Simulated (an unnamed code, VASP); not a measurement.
# Cu3W10 (Cu(111) on W(110), film 0.0 A thick) in two plane-wave programs, part 2 of 3

Wanted: the spread between two codes on one cell, functional and k mesh. The cell is taken from a series of runs on this material, whose earlier steps may have relaxed, scaled, displaced or heated it; both programs get it as it stands.

VASP 6.6.1 and the unnamed code.

So far: The structure; the unnamed code: single point, PBE, pair 1.

### 3. VASP: single point, PBE, pair 1

Level of this step: PBE; plane waves and PAW (W, Cu) (VASP).

The same cell, functional, mesh and smearing now go to VASP, with its own data sets.

Lines of VASP's logs that name or quote its potential files are left out.

File INCAR:

```
SYSTEM = Cu3W10
PREC = Accurate
ENCUT = 520
EDIFF = 1E-06
NELM = 120
ISMEAR = -1
SIGMA = 0.1
LREAL = .FALSE.
ALGO = Normal
GGA = PE
NBANDS = 112
LASPH = .TRUE.
LORBIT = 11
LWAVE = .FALSE.
LCHARG = .FALSE.
ISIF = 2
GGA_COMPAT = .FALSE.
KPAR = 4
```

File POSCAR:

```
Cu3W10
1.0
    5.2817200000      0.0000000000      0.0000000000
   -1.4404700000      6.7904400000      0.0000000000
    0.0000000000      0.0000000000     22.9564100000
W Cu
20 6
Direct
    0.8056600000      0.5982000000      0.3044700000
    0.4966300000      0.5025500000      0.4010300000
    0.7967600000      0.5988700000      0.4997900000
    0.4971200000      0.5029900000      0.5965900000
    0.5984700000      0.1988700000      0.3059100000
    0.2957000000      0.0994900000      0.4022700000
    0.5952600000      0.1991100000      0.5005800000
    0.2972000000      0.0992700000      0.6027600000
    0.4028600000      0.7979900000      0.3048200000
    0.0962400000      0.6992100000      0.4034900000
    0.3974800000      0.8006400000      0.5010000000
    0.0954000000      0.6951700000      0.5968600000
    0.1959600000      0.4006900000      0.3063700000
    0.9026600000      0.2994300000      0.4022600000
    0.1981000000      0.3984800000      0.5007000000
    0.8923200000      0.2994000000      0.5954300000
    0.0009500000      0.0018200000      0.3051900000
    0.6977500000      0.8966300000      0.4027300000
    0.9996400000      0.0001700000      0.5010700000
    0.7019900000      0.9001700000      0.5955500000
    0.4273600000      0.7783400000      0.6994100000
    0.3000500000      0.1037500000      0.7265800000
    0.6687200000      0.4296100000      0.7093700000
    0.9335100000      0.7827700000      0.7095900000
    0.7963600000      0.1032900000      0.7075000000
    0.1692100000      0.4238000000      0.6994100000
```

File KPOINTS:

```
Automatic mesh
0
Gamma
4 3 1
0 0 0
```

PAW data sets: W and Cu (PBE family, release 64).

Command:

```bash
$ mpirun -np 4 vasp_std
```

Numbers of over 12 decimals in the logs are rounded to 6 here.

Output:

```text
[banner, memory and clock lines left out]
running    4 mpi-ranks, on    1 nodes
 distrk:  each k-point on    1 cores,    4 groups
 distr:  one band on    1 cores,    1 groups

 POSCAR found type information on POSCAR W Cu
 POSCAR found :  2 types and      26 ions
|                                                                             |
|               ----> ADVICE to this user running VASP <----                  |
|                                                                             |
|     You have a (more or less) 'large supercell' and for larger cells it     |
|     might be more efficient to use real-space projection operators.         |
|     Therefore, try LREAL= Auto in the INCAR file.                           |
|     Mind: For very accurate calculation, you might also keep the            |
|     reciprocal projection scheme (i.e. LREAL=.FALSE.).                      |
|                                                                             |

 LDA part: xc-table for (Slater+PW92), standard interpolation
 POSCAR, INCAR and KPOINTS ok, starting setup
 FFT: planning ... GRIDC
 FFT: planning ... GRID_SOFT
 FFT: planning ... GRID
 WAVECAR not read
 entering main loop
       N       E                     dE             d eps       ncg     rms          rms(c)
DAV:   1     0.149888722269E+04    0.14989E+04   -0.71266E+04  1568   0.154E+03
DAV:   2     0.366589093232E+02   -0.14622E+04   -0.13451E+04  1680   0.386E+02
DAV:   3    -0.250962833852E+03   -0.28762E+03   -0.26608E+03  2520   0.182E+02
DAV:   4    -0.290329400638E+03   -0.39367E+02   -0.36775E+02  2720   0.713E+01
DAV:   5    -0.293981149732E+03   -0.36517E+01   -0.34711E+01  2944   0.206E+01    0.929E+01
DAV:   6    -0.489363432123E+03   -0.19538E+03   -0.13741E+03  2744   0.498E+02    0.709E+01
DAV:   7    -0.401938783809E+03    0.87425E+02   -0.55788E+03  2792   0.225E+02    0.565E+01
DAV:   8    -0.260285018024E+03    0.14165E+03   -0.12631E+03  2840   0.148E+02    0.438E+01
DAV:   9    -0.268399286485E+03   -0.81143E+01   -0.49488E+02  2952   0.200E+02    0.280E+01
DAV:  10    -0.278666600616E+03   -0.10267E+02   -0.20761E+02  2784   0.774E+01    0.207E+01
DAV:  11    -0.275328830325E+03    0.33378E+01   -0.37804E+01  2648   0.560E+01    0.151E+01
DAV:  12    -0.270787198820E+03    0.45416E+01   -0.14022E+01  2896   0.367E+01    0.105E+01
DAV:  13    -0.268978820331E+03    0.18084E+01   -0.76710E+00  2952   0.274E+01    0.651E+00
DAV:  14    -0.268628343363E+03    0.35048E+00   -0.41267E+00  2872   0.287E+01    0.301E+00
[...]
DAV:  32    -0.268520552597E+03   -0.99550E-04   -0.12390E-05  1808   0.724E-02    0.521E-03
DAV:  33    -0.268520599806E+03   -0.47209E-04   -0.43224E-06  1552   0.167E-02    0.437E-03
DAV:  34    -0.268520613562E+03   -0.13756E-04   -0.16630E-06  1216   0.193E-02    0.272E-03
DAV:  35    -0.268520625869E+03   -0.12308E-04   -0.10752E-06  1200   0.989E-03    0.137E-03
DAV:  36    -0.268520628893E+03   -0.30238E-05   -0.46113E-07   992   0.786E-03    0.118E-03
DAV:  37    -0.268520630371E+03   -0.14775E-05   -0.36002E-07   968   0.979E-03    0.742E-04
DAV:  38    -0.268520631669E+03   -0.12981E-05   -0.40022E-07  1080   0.809E-03    0.795E-04
DAV:  39    -0.268520631861E+03   -0.19182E-06   -0.22036E-07   952   0.393E-03
   1 F= -.26852063E+03 E0= -.26823214E+03  d E =-.576990E+00
```

OUTCAR, selected parts (step 3):

```text
ion  position               nearest neighbor table
   1  0.806  0.598  0.304-  13 2.70  10 2.75   2 2.75   5 2.76   9 2.77  17 2.78  14 3.17   9 3.17
                            18 3.19  13 3.23
   2  0.497  0.503  0.401-  13 2.70  18 2.72  10 2.75   1 2.75   3 2.77   6 2.78  15 2.79  14 2.80
                             9 3.12   5 3.16  14 3.16  10 3.18  11 3.21   7 3.22
   3  0.797  0.599  0.500-  10 2.72   4 2.73  12 2.73   7 2.76  11 2.76  15 2.77   2 2.77  19 2.77
                            16 3.14  20 3.15  18 3.16  15 3.18  14 3.18  11 3.19
   4  0.497  0.503  0.597-  15 2.72   3 2.73  12 2.73  20 2.74  16 2.75   8 2.79  23 2.82  26 2.91
                            21 3.11  11 3.13  12 3.16   7 3.17  16 3.21
   5  0.598  0.199  0.306-   6 2.73  14 2.74  17 2.76   9 2.76   1 2.76  13 2.78   2 3.16  17 3.17
                            18 3.17  13 3.18
   6  0.296  0.099  0.402-  17 2.72  14 2.73   5 2.73  10 2.76  19 2.76   7 2.76   2 2.78  18 2.78
                            13 3.15  18 3.18  15 3.18  11 3.19   9 3.19  14 3.22
   7  0.595  0.199  0.501-  16 2.69  15 2.74  11 2.75   3 2.76   6 2.76  19 2.77  14 2.78   8 2.83
                            20 3.14  19 3.16   4 3.17  18 3.20  15 3.20   2 3.22
   8  0.297  0.099  0.603-  20 2.78   4 2.79  16 2.79  12 2.79  19 2.82   7 2.83  22 2.84  20 3.17
                            16 3.17  11 3.24  15 3.24
   9  0.403  0.798  0.305-  18 2.74  13 2.75   5 2.76   1 2.77  17 2.78  10 2.79   2 3.12   1 3.17
                            17 3.18   6 3.19
  10  0.096  0.699  0.403-   3 2.72  18 2.74   2 2.75   1 2.75  14 2.75  11 2.75   6 2.76   9 2.79
                            13 3.16  19 3.18  15 3.18   2 3.18  18 3.19  17 3.19
  11  0.397  0.801  0.501-  20 2.70  12 2.73  19 2.75   7 2.75  10 2.75  18 2.76   3 2.76  15 2.77
                             4 3.13   3 3.19   6 3.19  19 3.19   2 3.21   8 3.24
  12  0.095  0.695  0.597-  11 2.73   4 2.73   3 2.73  16 2.73  20 2.75   8 2.79  24 2.83  21 2.92
                            26 3.09  15 3.14   4 3.16  19 3.17  20 3.22
  13  0.196  0.401  0.306-   2 2.70  14 2.70   1 2.70  17 2.75   9 2.75   5 2.78   6 3.15  10 3.16
                             5 3.18   1 3.23
  14  0.903  0.299  0.402-  13 2.70   6 2.73   5 2.74  15 2.75  10 2.75  18 2.78   7 2.78   2 2.80
                            17 3.15   2 3.16   1 3.17   3 3.18  19 3.19   6 3.22
  15  0.198  0.398  0.501-  16 2.71   4 2.72   7 2.74  19 2.75  14 2.75   3 2.77  11 2.77   2 2.79
                            12 3.14  10 3.18   3 3.18   6 3.18   7 3.20   8 3.24
  16  0.892  0.299  0.595-   7 2.69  15 2.71  12 2.73  20 2.74   4 2.75   8 2.79  26 2.84  25 2.91
                            23 3.08  19 3.13   3 3.14   8 3.17   4 3.21
  17  0.001  0.002  0.305-   6 2.72  13 2.75   5 2.76  18 2.76   1 2.78   9 2.78  14 3.15   5 3.17
                             9 3.18  10 3.19
  18  0.698  0.897  0.403-   2 2.72   9 2.74  10 2.74  11 2.76  17 2.76  19 2.77   6 2.78  14 2.78
                             3 3.16   5 3.17   6 3.18  10 3.19   1 3.19   7 3.20
  19  1.000  0.000  0.501-  20 2.68  15 2.75  11 2.75   6 2.76   3 2.77  18 2.77   7 2.77   8 2.82
                            16 3.13   7 3.16  12 3.17  10 3.18  14 3.19  11 3.19
  20  0.702  0.900  0.596-  19 2.68  11 2.70  16 2.74   4 2.74  12 2.75   8 2.78  21 2.83  25 2.92
                            24 3.07   7 3.14   3 3.15   8 3.17  12 3.22
  21  0.427  0.778  0.699-  26 2.55  22 2.56  24 2.63  25 2.66  24 2.68  20 2.83  12 2.92   4 3.11

  LATTYP: Found a simple monoclinic cell.
 ALAT       =     5.2817200000
 B/A-ratio  =     4.3463890551
 C/A-ratio  =     1.3142581810
 COS(beta)  =    -0.2075143596

 Subroutine GETGRP returns: Found  1 space group operations
 (whereof  1 operations were pure point group operations)

The static configuration has the point symmetry C_1 .

 Found      7 irreducible k-points:

   k-points           NKPTS =      7   k-points in BZ     NKDIM =      7   number of bands    NBANDS=    112

   dimension x,y,z NGX =    40 NGY =   54 NGZ =  180
   dimension x,y,z NGXF=    80 NGYF=  108 NGZF=  360

   ENCUT  =  520.0 eV  38.22 Ry    6.18 a.u.   9.82 12.91 42.68*2*pi/ulx,y,z

   NELECT =     186.0000    total number of electrons

 k-points in reciprocal lattice and weights: Automatic mesh
   0.00000000  0.00000000  0.00000000       0.083
   0.25000000  0.00000000  0.00000000       0.167
   0.50000000  0.00000000  0.00000000       0.083
   0.00000000  0.33333333  0.00000000       0.167
   0.25000000  0.33333333  0.00000000       0.167
   0.50000000  0.33333333  0.00000000       0.167
  -0.25000000  0.33333333  0.00000000       0.167

 average (electrostatic) potential at core
       1 -44.5345       2 -44.6507       3 -44.5739       4 -44.5325       5 -44.5287
       6 -44.6513       7 -44.5803       8 -44.7709       9 -44.5612      10 -44.6379
      11 -44.5702      12 -44.5306      13 -44.4734      14 -44.6429      15 -44.5693
      16 -44.4882      17 -44.5504      18 -44.6511      19 -44.5766      20 -44.4871
      21 -69.7520      22 -69.6192      23 -69.6854      24 -69.6893      25 -69.7478
      26 -69.7520

 E-fermi :   1.1898

 k-point     1 :       0.0000    0.0000    0.0000
  band No.  band energies     occupation
    ...
     92       0.6552      1.99052
     93       0.6918      1.98635
     94       0.8006      1.96003
     95       0.8326      1.94538
     96       1.0938      1.44623
     97       1.3747      0.27203
     98       1.5149      0.07459
     99       1.6280      0.02471
    100       1.6654      0.01706
    101       1.7163      0.01029
    ...

 k-point     2 :       0.2500    0.0000    0.0000
  band No.  band energies     occupation
    ...
     91       0.9014      1.89412
     92       1.0234      1.68172
     93       1.1541      1.17702
     94       1.2019      0.93991
     95       1.2636      0.64708
     96       1.3688      0.28636
     97       1.4053      0.20775
     98       1.5845      0.03791
     99       1.6212      0.02643
    100       1.7284      0.00913
    ...

 k-point     3 :       0.5000    0.0000    0.0000
  band No.  band energies     occupation
    ...
     85       0.2870      1.99976
     86       0.4995      1.99799
     87       0.8154      1.95379
     88       0.8587      1.92965
     89       1.2485      0.71507
     90       1.3216      0.42239
     91       1.3847      0.24950
     92       1.4316      0.16361
     93       1.4764      0.10780
     94       1.5129      0.07609
    ...

  Total      -36.6838978    -30.9737717    -24.9077830     -2.9439146     -0.1859287      0.4475797
  in kB      -71.3853008    -60.2736390    -48.4694836     -5.7287322     -0.3618092      0.8709711
  external PRESSURE =     -60.0428078 kB  Pullay stress =       0.0000000 kB

  energy-cutoff  :      520.00
  volume of cell :      823.34
      direct lattice vectors                 reciprocal lattice vectors
     5.281720000  0.000000000  0.000000000     0.189332263  0.040163442  0.000000000
    -1.440470000  6.790440000  0.000000000     0.000000000  0.147265862  0.000000000
     0.000000000  0.000000000 22.956410000     0.000000000  0.000000000  0.043560818

 POSITION                                       TOTAL-FORCE (eV/Angst)
 -----------------------------------------------------------------------------------
      3.39358      4.06204      6.98954        -0.377307      0.187866      0.871016
      1.89915      3.41254      9.20621         0.320292     -0.297704     -0.024030
      3.34561      4.06659     11.47338         0.002753     -0.000413      0.208332
      1.90111      3.41552     13.69556         0.019860     -0.116773      0.766001
      2.87448      1.35041      7.02260         0.061529     -0.030448      0.607029
      1.41849      0.67558      9.23468         0.351591     -0.062328     -0.443603
      2.85718      1.35204     11.49152         0.020919      0.007158      0.171865
      1.42673      0.67409     13.83721        -0.012729      0.004173      0.164954
      0.97831      5.41870      6.99757        -0.113018      0.158173      0.733528
     -0.49888      4.74794      9.26268         0.104308      0.021087     -0.934870
      0.94608      5.43670     11.50116        -0.014265      0.021276      0.176238
     -0.49750      4.72051     13.70176         0.011699      0.114322      0.753986
      0.45782      2.72086      7.03316         0.278648     -0.009163      0.236479
      4.33628      2.03326      9.23445        -0.567956     -0.081213     -0.411810
      0.47231      2.70585     11.49427         0.014013     -0.025798      0.193733
      4.28171      2.03306     13.66894         0.139386      0.009785      0.785678
      0.00240      0.01236      7.00607        -0.000678     -0.259727      0.774208
      2.39375      6.08851      9.24523        -0.084955      0.379270     -0.735825
      5.27957      0.00115     11.50277        -0.017684      0.006866      0.187609
      2.41105      6.11255     13.67169        -0.133920     -0.016342      0.769000
      1.13602      5.28527     16.05594         0.152738      0.038050     -0.886298
      1.43533      0.70451     16.67967         0.003552     -0.018041     -0.708182
      2.91315      2.91724     16.28459        -0.215817      0.061188     -0.800572
      3.80298      5.31535     16.28964         0.199256     -0.106628     -0.804293
      4.05736      0.70138     16.24166        -0.001905      0.015676     -0.745475
      0.28325      2.87779     16.05594        -0.140310     -0.000312     -0.904699
 -----------------------------------------------------------------------------------
    total drift:                               -0.000310      0.000831     -0.002784

  FREE ENERGIE OF THE ION-ELECTRON SYSTEM (eV)
  ---------------------------------------------------
  free  energy   TOTEN  =      -268.5206318605 eV

  energy  without entropy=     -267.9436418338  energy(sigma->0) =     -268.23213685

 total charge
# of ion       s       p       d       tot
------------------------------------------
    1        0.671   0.532   3.988   5.190
    2        0.669   0.687   4.139   5.495
    3        0.670   0.698   4.151   5.519
    4        0.652   0.588   4.051   5.290
    5        0.669   0.539   3.984   5.193
    6        0.671   0.686   4.139   5.496
    7        0.665   0.687   4.137   5.489
    8        0.619   0.516   3.957   5.092
    9        0.665   0.532   3.969   5.165
   10        0.670   0.690   4.147   5.508
   11        0.673   0.692   4.159   5.524
   12        0.651   0.586   4.051   5.288
   13        0.681   0.551   4.025   5.257
   14        0.670   0.689   4.142   5.501
   15        0.671   0.691   4.156   5.518
   16        0.658   0.599   4.064   5.320
   17        0.668   0.536   3.976   5.180
   18        0.668   0.686   4.134   5.488
   19        0.666   0.692   4.141   5.499
   20        0.658   0.598   4.066   5.322
   21        0.418   0.273   9.156   9.848
   22        0.442   0.204   9.191   9.837
   23        0.425   0.230   9.178   9.833
   24        0.428   0.232   9.178   9.838
   25        0.430   0.261   9.165   9.857
   26        0.419   0.275   9.157   9.851
--------------------------------------------------
tot         15.844  13.949 136.602 166.395

[... 3 further parts left out ...]
```

### 4. Comparison

Known differences besides the potentials themselves: the data sets hold 394 valence electrons in the unnamed code (on its default PAW (the set named soft_2) files) and 186 in VASP; the cutoff is 420 eV in the unnamed code and 520 eV in VASP. Total energies have different zeros and are not compared.

Forces on 8 of the 26 atoms, those with the largest forces and the largest differences (eV/Å; atoms numbered as in POSCAR):

```
atom         unnamed x, y, z           VASP x, y, z
  W1    -0.397, 0.208, 0.693   -0.377, 0.188, 0.871
  W4    0.025, -0.128, 0.949   0.020, -0.117, 0.766
 W10    0.119, 0.031, -0.921   0.104, 0.021, -0.935
 W12     0.011, 0.133, 0.935    0.012, 0.114, 0.754
 W13    0.308, -0.026, 0.032   0.279, -0.009, 0.236
 W16    0.148, -0.001, 0.983    0.139, 0.010, 0.786
 W20   -0.143, -0.011, 0.970  -0.134, -0.016, 0.769
Cu26  -0.139, -0.004, -0.898  -0.140, 0.000, -0.905
```

The forces differ by 69 meV/Å r.m.s., which is 17.6 % of the r.m.s. force of 0.392 eV/Å (both taken over all components). Where the cell holds vacuum, a pressure given here is an average over it and none of the material.

### 5. The unnamed code: single point, PBE, pair 2

A single point takes one fixed geometry, so differences don't come from the geometry; what else differs is listed under the comparison.

The cell is taken from a series of runs on this material, whose earlier steps may have relaxed, scaled, displaced or heated it; both programs get it as it stands.

File input.yaml:

```yaml
crystal:
  lattice:
    - [5.28172, 0.0, 0.0]
    - [-1.44047, 6.79044, 0.0]
    - [0.0, 0.0, 22.95641]
  atoms:
    - { symbol: W, position: [0.80566, 0.5982, 0.30447] }
    - { symbol: W, position: [0.49663, 0.50255, 0.40103] }
    - { symbol: W, position: [0.79676, 0.59887, 0.49979] }
    - { symbol: W, position: [0.49712, 0.50299, 0.59659] }
    - { symbol: W, position: [0.59847, 0.19887, 0.30591] }
    - { symbol: W, position: [0.2957, 0.09949, 0.40227] }
    - { symbol: W, position: [0.59526, 0.19911, 0.50058] }
    - { symbol: W, position: [0.2972, 0.09927, 0.60276] }
    - { symbol: W, position: [0.40286, 0.79799, 0.30482] }
    - { symbol: W, position: [0.09624, 0.69921, 0.40349] }
    - { symbol: W, position: [0.39748, 0.80064, 0.501] }
    - { symbol: W, position: [0.0954, 0.69517, 0.59686] }
    - { symbol: W, position: [0.19596, 0.40069, 0.30637] }
    - { symbol: W, position: [0.90266, 0.29943, 0.40226] }
    - { symbol: W, position: [0.1981, 0.39848, 0.5007] }
    - { symbol: W, position: [0.89232, 0.2994, 0.59543] }
    - { symbol: W, position: [0.00095, 0.00182, 0.30519] }
    - { symbol: W, position: [0.69775, 0.89663, 0.40273] }
    - { symbol: W, position: [0.99964, 0.00017, 0.50107] }
    - { symbol: W, position: [0.70199, 0.90017, 0.59555] }
    - { symbol: Cu, position: [0.42736, 0.77834, 0.67763] }
    - { symbol: Cu, position: [0.30005, 0.10375, 0.7048] }
    - { symbol: Cu, position: [0.66872, 0.42961, 0.68759] }
    - { symbol: Cu, position: [0.93351, 0.78277, 0.68781] }
    - { symbol: Cu, position: [0.79636, 0.10329, 0.68572] }
    - { symbol: Cu, position: [0.16921, 0.4238, 0.67763] }
kpoints:
  mp_grid: { grid: [4, 3, 1] }
hamiltonian:
  xc: pbe
scf:
  occupations: { method: fermi_dirac, width: 0.1 }
output:
  forces: true
  eigenvalues: true
```

Command:

```bash
$ dft run input.yaml --threads 4 --pin off --max-ram 8192MiB --backend cpu --events-out ev --progress --plain --runs-dir out
```

Output:

```text
[...]
Crystal: 26 atoms, lattice volume = 823.336 Å³
Basis set: ecut = 420 eV, 16059 PW (Γ), exchange–correlation on 72×96×320 points (8 copies of the dense FFT grid, shifted against one another)
Bands: 237, of which v1, the nominal top of the filled ones, is band 197 counted from 1 (196 counted from 0)
Symmetry: 1 space group operations
[...]
k-points: 7 of 12 (time reversal used)
[...]
E sigma→0 (E₀):  -247433.301020 eV
Entropy (-TS):   -0.522678 eV (-20.103 meV/atom)
Fermi energy:    7.786236 eV
[...]
--- Forces (eV/Å), atoms counted from 1 ---
[...]
k-point 1: bands = [... 193 lower, 7.3022, 7.3260, 7.4148, 7.5854, 7.5972, 7.8188, 7.8767, 7.9849, ... 36 higher]
  k-point 2: bands = [... 193 lower, 7.2679, 7.4556, 7.6388, 7.8057, 7.8326, 7.9631, 8.0604, 8.1390, ... 36 higher]
  k-point 6: bands = [... 193 lower, 7.5857, 7.6220, 7.8969, 8.0979, 8.2201, 8.3759, 8.5443, 8.5910, ... 36 higher]
[key lines of the parts left out:]
SCF converged after 12 iterations
Free energy (F): -247433.562359 eV
```

It took 55 s on 4 threads of Arm Neoverse V2, shared host; peak memory 3.8 GiB.

(Continued in part 3 of 3.)

[Lines on the potential files, build, host, timing and source positions are cut from VASP's logs without a mark.]

[Logs are printed without paths, hosts, clocks, repeated set-up lines and the standing remarks that a program may print on its own settings, such as how far it seeks lower states.]

[Hosts, paths, dates, database ids (printed as entryN), source tags and the programs' standing remarks are cut or masked in the printed files.]

[VASP runs that did not converge can be left out without a line of their own.]
